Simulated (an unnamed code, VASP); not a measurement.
## TaN (TaN strained to the junction's net) in two plane-wave programs

One calculation is typed for both programs; each brings its own data sets. How far apart do they land? The cell is generated by rule, not measured, and may not be a known phase. The structure shown is the end of the unnamed-code relaxation below.

Program: the unnamed code. Level of theory: plane waves, with VASP 6.6.1 beside it; PBE. Results are calculated unless marked as measured.

## (1) The structure

The structure is trigonal, space group R-3m (No. 166). The conventional cell has a = 3.200 Å, b = 3.200 Å, c = 7.419 Å, α = 90.00°, β = 90.00°, γ = 120.00°. Ta has 6 N at 2.22 Å nearest. N has 6 Ta at 2.22 Å nearest. Farther neighbours and most contacts between anions are not listed.

## (2) the unnamed code: relaxation, PBE

The unnamed code runs on its default PAW (the set named soft_2) files.

This run makes the geometry at which the two programs are then compared.

input.yaml reads:

```yaml
crystal:
  lattice:
    - [3.2, 0.0, 0.0]
    - [-1.6, 2.7712812921, 0.0]
    - [0.0, 0.0, 7.5277727442]
  atoms:
    - { symbol: Ta, position: [0.0, 0.0, 0.0] }
    - { symbol: "N", position: [0.3333333333, 0.6666666667, 0.1666666667] }
    - { symbol: Ta, position: [0.6666666667, 0.3333333333, 0.3333333333] }
    - { symbol: "N", position: [0.0, 0.0, 0.5] }
    - { symbol: Ta, position: [0.3333333333, 0.6666666667, 0.6666666667] }
    - { symbol: "N", position: [0.6666666667, 0.3333333333, 0.8333333333] }
kpoints:
  mp_grid: { grid: [12, 12, 4] }
scf:
  occupations: { method: fermi_dirac, width: 0.1 }
  max_iter: 150
hamiltonian:
  xc: pbe
relax:
  f_tol: 0.01
  max_steps: 40
  cell: { fix: [a, b, angles] }
```

Launch:

```sh
$ dft run input.yaml --threads 4 --pin off --max-ram 12288MiB --backend cpu --events-out ev --progress --plain --runs-dir out
```

Numbers of over 12 decimals in the logs are rounded to 6 here.

What it wrote:

```text
Engine: dft, x86_64-unknown-linux-gnu
Pseudopotentials: kind: paw
Pseudopotential: Ta, paw, valence charge 13, recommended cutoff 420 eV (normal), Ta.paw
Pseudopotential: N, paw, valence charge 5, recommended cutoff 420 eV (normal), N.paw
Functional definition: PBE
  parameter kappa = 0.804
  parameter beta = 0.066725
  exchange = pbe_x(kappa = kappa, mu = beta*pi^2/3)
  correlation = pbe_c(beta = beta)
Crystal: 6 atoms, lattice volume = 66.757 Å³
Basis set: ecut = 420 eV, 1321 PW (Γ), exchange–correlation on 48×48×108 points (8 copies of the dense FFT grid, shifted against one another)
Bands: 33, of which v1, the nominal top of the filled ones, is band 27 counted from 1 (26 counted from 0)
Symmetry: 36 space group operations
Space group: R-3m (ITA 166), of the structure as read, at distance tolerance 4.1e-5 Å
k-points: 69 of 576
Non-local potential: Ta, projectors of the file, l = 0: 3, l = 1: 2, l = 2: 2, l = 3: 1
Non-local potential: N, projectors of the file, l = 0: 2, l = 1: 2, l = 2: 1
PAW form: soft (Blöchl's): semilocal exchange-correlation on the pseudo side does not see the compensation charge
PAW one-centre angular grid: Ta, 590 points (default); XC on 64 Gauss nodes
PAW one-centre angular grid: N, 110 points (default); XC on 64 Gauss nodes
Initial density: superposition of atomic densities (neutral atoms: chi_scale 0, normalization atom), corrected by the library's trained network
Initial wavefunctions: pseudopotential atomic-orbital guess
Functional: x = pbe(κ = 0.804, μ = 0.219515), c = pbe(β = 0.066725)
SCF iter   1: F=—  HF=-30953.704857 eV  |F-HF|=—  |Δ(HF+E_count)|=         —  Δρ=2.07e-3  dr2=1.04e-3  ethr=1.77e-3  ⟨swp⟩=5.4  Hψ=20073  notcnv=0  defer=13
automatic band count: the SCF goes on with 39 bands, as 33 were too few: the levels above may hold too much charge
preconditioner: auto → Kerker (q_TF=auto, 2.634 Å⁻¹)  [metal: Δε(μ)=0.024 eV  Ē_g=10.581 eV  σ=0.100 eV  W_gap=0.06  n_scr=24 (ndim 8)  ℏωp=24.9 eV  f_vac=0.000  D(μ)=2.56/eV (n_scr^D=24)]
SCF iter   2: F=—  HF=-30953.704935 eV  |F-HF|=—  |Δ(HF+E_count)|=   7.84e-5  Δρ=1.25e-3  dr2=4.60e-4  ethr=1.92e-6  ⟨swp⟩=2.0  Hψ=5105  notcnv=0  defer=11
SCF iter   3: F=—  HF=-30953.705251 eV  |F-HF|=—  |Δ(HF+E_count)|=   3.15e-4  Δρ=2.03e-4  dr2=1.97e-5  ethr=8.53e-7  ⟨swp⟩=2.0  Hψ=3466  notcnv=0  defer=11
SCF iter   4: F=—  HF=-30953.705287 eV  |F-HF|=—  |Δ(HF+E_count)|=   3.66e-5  Δρ=8.49e-5  dr2=3.36e-6  ethr=3.65e-8  ⟨swp⟩=2.7  Hψ=3588  notcnv=0  defer=11
iter 5 did not close the SCF: its close was put off for the readings that it lacked (scf_convergence_deferred on its scf_iter line)
SCF iter   5: F=-30953.705288 eV  HF=-30953.705288 eV  |F-HF|=2.01e-8  |Δ(HF+E_count)|=   3.08e-7  Δρ=1.17e-5  dr2=4.95e-8  ethr=6.21e-9  ⟨swp⟩=2.9  Hψ=4630  notcnv=0  defer=11
SCF iter   6: F=-30953.705288 eV  HF=-30953.705288 eV  |F-HF|=4.55e-10  |Δ(HF+E_count)|=   2.41e-8  Δρ=1.95e-6  dr2=1.10e-9  ethr=9.17e-11  ⟨swp⟩=2.0  Hψ=8340  notcnv=0
SCF 1 converged in 6 iterations: F = -30953.705288 eV  dr2 = 1.10e-9
  greatest PAW one-centre occupation: 0.999 electrons in one spin orbital (limit 2), on the Ta atom at site 4 (counted from 0), in its partial waves of l = 0
relax step   1: F+E_penalty+E_count = -30953.70528761 eV  Δ(F+E_penalty+E_count) = +0.000e0 eV  max|allowed force component| = 1.898e-26 eV/Å  Δτ_max = 0.0000 Å  P = -9.732 GPa  Ω = 66.757 Å³  fix = [a, b, alpha, beta, gamma]  reactions: a -11.549, b -11.549 GPa  (6 SCF iters, dr2 threshold 1.00e-7 eV, accepted)
[...]
relax step   5: F+E_penalty+E_count = -30953.72377884 eV  Δ(F+E_penalty+E_count) = +2.541e-3 eV  max|allowed force component| = 2.873e-26 eV/Å  Δτ_max = 0.0000 Å  P = -5.443 GPa  Ω = 65.811 Å³  fix = [a, b, alpha, beta, gamma]  reactions: a -8.106, b -8.106 GPa  stress off target by 1.17e-1 GPa on what of the cell is left free  SCF on the basis re-selected at this cell (its energy is not comparable with the rows above)  (8 SCF iters)
[...]
relax step   6: F+E_penalty+E_count = -30953.72383830 eV  Δ(F+E_penalty+E_count) = -5.945e-5 eV  max|allowed force component| = 3.675e-26 eV/Å  Δτ_max = 0.0000 Å  P = -5.359 GPa  Ω = 65.793 Å³  energy of the carried Pulay correction = +5.303e-5 eV  fix = [a, b, alpha, beta, gamma]  reactions: a -8.039, b -8.039 GPa  (6 SCF iters, dr2 threshold 3.41e-8 eV, accepted)
[...]
relax step   7: F+E_penalty+E_count = -30953.72379769 eV  Δ(F+E_penalty+E_count) = +4.061e-5 eV  max|allowed force component| = 1.365e-26 eV/Å  Δτ_max = 0.0000 Å  P = -5.360 GPa  Ω = 65.793 Å³  fix = [a, b, alpha, beta, gamma]  reactions: a -8.039, b -8.039 GPa  stress off target by 1.52e-3 GPa on what of the cell is left free  SCF on the basis re-selected at this cell (its energy is not comparable with the rows above)  (7 SCF iters)
basis re-selected at this cell: Δ(F+E_penalty+E_count) = +4.061e-5 eV, ΔP = -0.001 GPa vs the last step (what re-selecting the basis moved, of the pressure what is left beyond the Pulay correction that the steps carried, after the strain that the cell walked since its last selection, with what the two solves' SCF thresholds leave and, on support functions, any second-order correction that the steps lacked; it is no m [...]
SCF converged after 7 iterations
Free energy (F): -30953.723798 eV
Harris-Foulkes:  -30953.723798 eV  (|F-HF|=1.46e-11)
Internal energy: -30953.637169 eV  (E = F + TS)
E sigma→0 (E₀):  -30953.680483 eV
Entropy (-TS):   -0.086629 eV (-14.438 meV/atom)
Fermi energy:    20.977064 eV
--- Per-component energies (eV) ---
  E_band       = -167.321750
  E_kinetic    = 1497.252744
  E_local      = -1811.738823  (includes V_loc(G=0)·N_el)
  E_nonlocal   = 178.761682
  E_hartree    = 605.537753
  E_xc         = -838.683117
  E_vxc        = -845.684443  (∫ρ·V_xc dr)
  E_paw        = -25572.043752  (= ΣΔE_a)
  E_vpaw       = -396.989052  (= ΣTr[D̂ρ^β])
  E_aug_tail   = 0.000639  (compensation charges beyond the density's cutoff)
  E_ewald      = -5012.724295
  E_smearing   = -0.086629  (= −TS)
  E_closure    = 0.000000  (closes the sum)
  Σ components = -30953.723798   (vs F -30953.723798, Δ=0.00e0)
--- Forces (eV/Å), atoms counted from 1 ---
  atom   1  Ta     0.00000000     0.00000000     0.00000000
  atom   2  N      0.00000000     0.00000000     0.00000000
  atom   3  Ta    -0.00000000     0.00000000    -0.00000000
  atom   4  N      0.00000000    -0.00000000     0.00000000
  atom   5  Ta     0.00000000     0.00000000     0.00000000
  atom   6  N     -0.00000000    -0.00000000    -0.00000000
  max |Σ_I F_I| component: 3.58e-26 eV/Å
--- Stress (GPa, compression-positive) ---
       -8.038632       0.000000       0.000000
        0.000000      -8.038632       0.000000
        0.000000       0.000000      -0.001515
  P = ⅓ Tr σ = -5.3596 GPa (-53.596 kbar)
--- Relaxed structure (5 steps of the walk, 5 accepted, 2 SCFs on fresh bases) ---
  F+E_penalty+E_count = -30953.72379769 eV   max|allowed force component| = 1.365e-26 eV/Å   (the final SCF, on the basis selected at the relaxed cell)
  cell:  # Å, volume = 65.7932 Å³
    - [3.200000, 0, 0]
    - [-1.600000, 2.771281, 0]
    - [0, 0, 7.419089]
  atoms:
    - { symbol: Ta, position: [0, 0, 0] }
    - { symbol: N, position: [0.333333, 0.666667, 0.166667] }
    - { symbol: Ta, position: [0.666667, 0.333333, 0.333333] }
    - { symbol: N, position: [0, 0, 0.5] }
    - { symbol: Ta, position: [0.333333, 0.666667, 0.666667] }
    - { symbol: N, position: [0.666667, 0.333333, 0.833333] }
```

Elapsed: 26 s, on 4 threads of AMD EPYC 7571, shared host; peak memory 0.55 GiB.

In the SCF lines HF is the Harris–Foulkes energy and dr2 the Hartree energy of the density residual, in eV; the loop may stop once dr2 is under the threshold and the program's other checks hold. Hψ counts applications of the Hamiltonian.

## (3) VASP: single point, PBE

The same cell, functional, mesh and smearing now go to VASP, with its own data sets.

Lines of VASP's logs that name or quote its potential files are left out.

INCAR reads:

```
SYSTEM = TaN
PREC = Accurate
ENCUT = 600
EDIFF = 1E-06
NELM = 120
ISMEAR = -1
SIGMA = 0.1
LREAL = .FALSE.
ALGO = Normal
GGA = PE
NBANDS = 30
LASPH = .TRUE.
LORBIT = 11
LWAVE = .FALSE.
LCHARG = .FALSE.
ISIF = 2
GGA_COMPAT = .FALSE.
KPAR = 2
```

POSCAR reads:

```
TaN
1.0
    3.2000000000      0.0000000000      0.0000000000
   -1.6000000000      2.7712812921      0.0000000000
    0.0000000000      0.0000000000      7.4190887996
Ta N
3 3
Direct
    0.0000000000      0.0000000000      0.0000000000
    0.6666666667      0.3333333333      0.3333333333
    0.3333333333      0.6666666667      0.6666666667
    0.3333333333      0.6666666667      0.1666666667
    0.0000000000      0.0000000000      0.5000000000
    0.6666666667      0.3333333333      0.8333333333
```

KPOINTS reads:

```
Automatic mesh
0
Gamma
12 12 4
0 0 0
```

The projector-augmented-wave data sets are Ta_pv and N (PBE family, release 64).

Launch:

```sh
$ mpirun -np 2 vasp_std
```

What it wrote:

```text
[banner, memory and clock lines left out]
running    2 mpi-ranks, on    1 nodes
 distrk:  each k-point on    1 cores,    2 groups
 distr:  one band on    1 cores,    1 groups

 POSCAR found type information on POSCAR TaN
 POSCAR found :  2 types and       6 ions
 LDA part: xc-table for (Slater+PW92), standard interpolation
 POSCAR, INCAR and KPOINTS ok, starting setup
 FFT: planning ... GRIDC
 FFT: planning ... GRID_SOFT
 FFT: planning ... GRID
 WAVECAR not read
 entering main loop
       N       E                     dE             d eps       ncg     rms          rms(c)
DAV:   1     0.482616665453E+03    0.48262E+03   -0.28841E+04  4140   0.188E+03
DAV:   2    -0.424800074077E+02   -0.52510E+03   -0.50824E+03  4818   0.519E+02
DAV:   3    -0.737076009772E+02   -0.31228E+02   -0.30460E+02  5134   0.119E+02
DAV:   4    -0.745555798391E+02   -0.84798E+00   -0.82406E+00  5438   0.172E+01
DAV:   5    -0.745741446955E+02   -0.18565E-01   -0.18418E-01  5278   0.189E+00    0.390E+01
DAV:   6    -0.657430138548E+02    0.88311E+01   -0.53781E+01  5250   0.404E+01    0.173E+01
DAV:   7    -0.655289846223E+02    0.21403E+00   -0.27329E+00  4978   0.906E+00    0.904E+00
DAV:   8    -0.654766321915E+02    0.52352E-01   -0.29293E-01  4980   0.366E+00    0.810E-01
DAV:   9    -0.654647455870E+02    0.11887E-01   -0.64424E-02  5148   0.119E+00    0.229E-01
DAV:  10    -0.654648522296E+02   -0.10664E-03   -0.54900E-03  5294   0.546E-01    0.113E-01
DAV:  11    -0.654645720255E+02    0.28020E-03   -0.10010E-03  5194   0.178E-01    0.255E-02
DAV:  12    -0.654645699664E+02    0.20591E-05   -0.99134E-05  5384   0.562E-02    0.474E-03
DAV:  13    -0.654645697488E+02    0.21761E-06   -0.12374E-06  3538   0.750E-03
   1 F= -.65464570E+02 E0= -.65421072E+02  d E =-.869955E-01
```

OUTCAR, selected parts (step 3):

```text
ion  position               nearest neighbor table
   1  0.000  0.000  0.000-   4 2.22   6 2.22   4 2.22   6 2.22   6 2.22   4 2.22   2 3.09   3 3.09
                             3 3.09   2 3.09   3 3.09   2 3.09
   2  0.667  0.333  0.333-   4 2.22   4 2.22   5 2.22   4 2.22   5 2.22   5 2.22   1 3.09   1 3.09
                             1 3.09   3 3.09   3 3.09   3 3.09
   3  0.333  0.667  0.667-   6 2.22   6 2.22   5 2.22   6 2.22   5 2.22   5 2.22   1 3.09   1 3.09
                             1 3.09   2 3.09   2 3.09   2 3.09
   4  0.333  0.667  0.167-   2 2.22   2 2.22   1 2.22   2 2.22   1 2.22   1 2.22
   5  0.000  0.000  0.500-   2 2.22   3 2.22   3 2.22   2 2.22   2 2.22   3 2.22
   6  0.667  0.333  0.833-   3 2.22   3 2.22   1 2.22   3 2.22   1 2.22   1 2.22

  LATTYP: Found a hexagonal cell.
 ALAT       =     3.2000000000
 C/A-ratio  =     2.3184652499

 Subroutine GETGRP returns: Found 12 space group operations
 (whereof 12 operations were pure point group operations)

The static configuration has the point symmetry D_3d.

 Found     69 irreducible k-points:

   k-points           NKPTS =     69   k-points in BZ     NKDIM =     69   number of bands    NBANDS=     30

   dimension x,y,z NGX =    28 NGY =   28 NGZ =   60
   dimension x,y,z NGXF=    56 NGYF=   56 NGZF=  120

   ENCUT  =  600.0 eV  44.10 Ry    6.64 a.u.   6.39  6.39 14.82*2*pi/ulx,y,z

   NELECT =      48.0000    total number of electrons

 k-points in reciprocal lattice and weights: Automatic mesh
   0.00000000  0.00000000  0.00000000       0.002
   0.08333333 -0.00000000  0.00000000       0.010
   0.16666667 -0.00000000  0.00000000       0.010
   0.25000000 -0.00000000  0.00000000       0.010
   0.33333333  0.00000000  0.00000000       0.010
   0.41666667 -0.00000000  0.00000000       0.010
   0.50000000 -0.00000000  0.00000000       0.005
   0.08333333  0.08333333  0.00000000       0.010
   0.16666667  0.08333333  0.00000000       0.021
[...]
0.33333333  0.25000000  0.50000000       0.021
   0.33333333  0.33333333  0.50000000       0.003

 average (electrostatic) potential at core
       1 -35.2599       2 -35.2599       3 -35.2599       4 -61.5252       5 -61.5252
       6 -61.5252

 E-fermi :   9.1799

 k-point     1 :       0.0000    0.0000    0.0000
  band No.  band energies     occupation
    ...
     22       6.8683      2.00000
     23       6.8683      2.00000
     24       7.6726      2.00000
     25       9.1515      1.14108
     26       9.1515      1.14108
     27       9.2967      0.47456
     28       9.2967      0.47455
     29       9.8262      0.00311
     30       9.8262      0.00311

 k-point     2 :       0.0833   -0.0000    0.0000
  band No.  band energies     occupation
    ...
     22       7.1129      2.00000
     23       7.2783      2.00000
     24       7.9510      1.99999
     25       8.2699      1.99978
     26       8.8795      1.90554
     27       9.3922      0.21384
     28       9.6022      0.02889
     29       9.9885      0.00062
     30      10.3215      0.00002

 k-point     3 :       0.1667   -0.0000    0.0000
  band No.  band energies     occupation
    ...
     23       7.3119      2.00000
     24       8.0418      1.99998
     25       8.6027      1.99379
     26       9.0706      1.49778
     27       9.2489      0.66827
     28      10.4146      0.00001
     29      11.0742      0.00000
     30      11.2280      0.00000

  Total       -3.0516262     -3.0516262      0.2365435      0.0000000      0.0000000      0.0000000
  in kB      -74.3123090    -74.3123090      5.7602388      0.0000000      0.0000000      0.0000000
  external PRESSURE =     -47.6214597 kB  Pullay stress =       0.0000000 kB

  energy-cutoff  :      600.00
  volume of cell :       65.79
      direct lattice vectors                 reciprocal lattice vectors
     3.200000000  0.000000000  0.000000000     0.312500000  0.180421959  0.000000000
    -1.600000000  2.771281292  0.000000000     0.000000000  0.360843918  0.000000000
     0.000000000  0.000000000  7.419088800     0.000000000  0.000000000  0.134787442

 POSITION                                       TOTAL-FORCE (eV/Angst)
 -----------------------------------------------------------------------------------
      0.00000      0.00000      0.00000         0.000000     -0.000000     -0.000000
      1.60000      0.92376      2.47303        -0.000000     -0.000000      0.000000
     -0.00000      1.84752      4.94606        -0.000000     -0.000000     -0.000000
     -0.00000      1.84752      1.23651        -0.000000     -0.000000     -0.000000
      0.00000      0.00000      3.70954        -0.000000     -0.000000     -0.000000
      1.60000      0.92376      6.18257         0.000000      0.000000     -0.000000
 -----------------------------------------------------------------------------------
    total drift:                               -0.000000      0.000000      0.000000

  FREE ENERGIE OF THE ION-ELECTRON SYSTEM (eV)
  ---------------------------------------------------
  free  energy   TOTEN  =       -65.4645697488 eV

  energy  without entropy=      -65.3775742951  energy(sigma->0) =      -65.42107202

 total charge
# of ion       s       p       d       tot
------------------------------------------
    1        0.268   6.204   2.405   8.877
    2        0.268   6.204   2.405   8.877
    3        0.268   6.204   2.405   8.877
    4        1.225   2.508   0.000   3.733
    5        1.225   2.508   0.000   3.733
    6        1.225   2.508   0.000   3.733
--------------------------------------------------
tot          4.478  26.136   7.215  37.829

[... 3 further parts left out ...]
```

The run ends at a pressure of -4.76 GPa.

## (4) Side by side

Known differences besides the potentials themselves: the data sets hold 54 valence electrons in the unnamed code (on its default PAW (the set named soft_2) files) and 48 in VASP; the cutoff is 420 eV in the unnamed code and 600 eV in VASP; the unnamed code's pressure holds a Pulay correction, VASP's none. Total energies have different zeros and are not compared.

Both answers:

```
      quantity  unnamed  VASP  difference
pressure (GPa)   -5.36  -4.76       -0.60
```

## (5) Summary of results

| Quantity | Value |
| --- | --- |
| difference in pressure (single point, PBE) | -0.60 GPa |

**Reading.** The difference in pressure is -0.60 GPa (single point, PBE), within the 1 GPa picked in this series as the mark of a large difference. The data sets hold unlike numbers of valence electrons (54 in the unnamed code and 48 in VASP), so part of the differences may come from the potentials. How closely two codes agree says nothing of how well the functional describes the real material.

[Lines on the potential files, build, host, timing and source positions are cut from VASP's logs without a mark.]

[Logs are printed without paths, hosts, clocks, repeated set-up lines and the standing remarks that a program may print on its own settings, such as how far it seeks lower states.]

[Hosts, paths, dates, database ids (printed as entryN), source tags and the programs' standing remarks are cut or masked in the printed files.]

[VASP runs that did not converge can be left out without a line of their own.]
